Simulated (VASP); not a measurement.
# CHBrClF: constrained RPA: how the levels kept from screening move one pair's Coulomb integrals

CHBrClF, molecule in box, 5 atoms in the cell. PBE, constrained RPA for the effective Coulomb interaction; PAW potentials F_GW, C_GW, Cl_GW, Br_GW, H_GW (PBE set).

Room added around the molecule (Å): 8; Target states: HOMO and LUMO; Empty bands asked for: 341; Cutoff of the response function (eV): 80.

## Input

INCAR.step1:
```
ALGO = Normal ; EDIFF = 1E-7
ENCUT = 490 ; GGA = PE
ISMEAR = -1 ; LASPH = True
LCHARG = False ; LWAVE = True
NELM = 150 ; PREC = Accurate
SIGMA = 0.02
```

INCAR.step2, as INCAR.step1 but for:
```
- NELM = 150
+ LOPTICS = True
+ NBANDS = 354
+ NELM = 40
+ NELMIN = 12
```

INCAR.step3:
```
ALGO = CRPA ; ENCUT = 490
ENCUTGW = 80 ; GGA = PE
ISMEAR = -1 ; LASPH = True
LCHARG = False ; LOCALIZED_BASIS = BLOCH
LWAVE = False ; NBANDS = 356
NTARGET_STATES = 13 14 ; PREC = Accurate
PRECFOCK = Fast ; SIGMA = 0.02
```

INCAR.step4, as INCAR.step3 but for:
```
+ NCRPA_BANDS = 13 14
```

INCAR.step5 to INCAR.step6 change the same tag again: NCRPA_BANDS = 12 13 14 15, 11 12 13 14 15 16.

KPOINTS:
```
k-points
0
Gamma
  1 1 1
```

POSCAR:
```
HCBrClF
1.0
   10.7300000000      0.0000000000      0.0000000000
    0.0000000000     10.1000000000      0.0000000000
    0.0000000000      0.0000000000     10.4800000000
F C Cl Br H
1 1 1 1 1
Direct
    0.4533923500      0.5132277200      0.6184494300
    0.5017148200      0.5069802000      0.5007967600
    0.6272041000      0.3958811900      0.4988024800
    0.3727959000      0.4560099000      0.3815505700
    0.5350046500      0.6041188100      0.4719608700
```

Commands (each step's output is kept before the next begins):
```
cat potpaw_PBE.64/F_GW/POTCAR potpaw_PBE.64/C_GW/POTCAR potpaw_PBE.64/Cl_GW/POTCAR potpaw_PBE.64/Br_GW/POTCAR potpaw_PBE.64/H_GW/POTCAR > POTCAR
cp INCAR.step1 INCAR
mpirun -np 4 vasp_std > vasp.out
cp INCAR.step2 INCAR
mpirun -np 4 vasp_std > vasp.out
cp INCAR.step3 INCAR
mpirun -np 4 vasp_std > vasp.out
rm WFULL*.tmp
cp INCAR.step4 INCAR
mpirun -np 4 vasp_std > vasp.out
rm WFULL*.tmp
cp INCAR.step5 INCAR
mpirun -np 4 vasp_std > vasp.out
rm WFULL*.tmp
cp INCAR.step6 INCAR
mpirun -np 4 vasp_std > vasp.out
```

## Result

- Smallest screened Coulomb mean in the table (eV): 6.96
- Largest (eV): 7.01

The same integrals with different levels kept from screening:

| Transitions left out of the screening | Number of target states | Screened Coulomb mean (eV) | Screened exchange between states (eV) | Bare exchange between states (eV) |
|---|---|---|---|---|
| nothing | 2 | 6.96 | 0.25 | 0.42 |
| HOMO and LUMO (bands 13 to 14) | 2 | 6.97 | 0.29 | 0.42 |
| HOMO-1 to LUMO+1 (bands 12 to 15) | 2 | 6.97 | 0.29 | 0.42 |
| HOMO-2 to LUMO+2 (bands 11 to 16) | 2 | 7.01 | 0.29 | 0.42 |

Target levels:

| Band | Energy (eV) | Occupation |
|---|---|---|
| 13 | -6.80 | 1.00 |
| 14 | -1.62 | 0.00 |

VASP 6.6.1 took 270 s on 4 cores (Intel Xeon Platinum 8259CL @ 2.50GHz (Skylake/Cascade Lake)), a shared host.
